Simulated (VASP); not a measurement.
Input:

SrF2 is taken in the cubic space group Fm-3m (No. 225), the fluorite structure, Pearson symbol cF12. Conventional cell: a = 5.867 Å, b = 5.867 Å, c = 5.867 Å, α = 90.00°, β = 90.00°, γ = 90.00°. Sr on 4a is surrounded by 8 F at 2.540 Å (cubic). F on 8c is surrounded by 4 Sr at 2.540 Å (tetrahedral). (Neighbours: up to the widest gap in distance over summed covalent radii, below 1.35, at either atom; cation-cation and far metal-metal contacts left out.)
(The calculation used a cell of 3 atoms; values per cell refer to that cell.)

Computed with PBE GGA, VASP's PBE PAW potentials (set 64) (plane waves; VASP). Run with 600 eV cut-off, 6×6×6 Γ-centred mesh, Gaussian smearing of 0.050 eV, potentials Sr_sv F.

Each relaxation starts from this cell; other phases were not tried.

Q: The cell is relaxed at 1 GPa. What happens?

A: The volume per atom goes from 16.83 to 16.53 Å³ (-1.8 %), and the cell becomes a = 5.832 Å, b = 5.832 Å, c = 5.832 Å, α = 90.00°, β = 90.00°, γ = 90.00°, space group Fm-3m. The gap on the mesh goes from 6.73 to 6.83 eV.

Q: The cell is relaxed at 15 GPa. What happens?

A: The volume per atom goes from 16.83 to 14.33 Å³ (-14.9 %), and the cell becomes a = b = c = 5.5604 Å, α = β = γ = 90.00°, space group Fm-3m. The gap on the mesh goes from 6.73 to 7.65 eV.

Failed runs are left out, and for metals the shear rows, which the mesh's noise covers.

The compound is SrF2 in the fluorite structure.
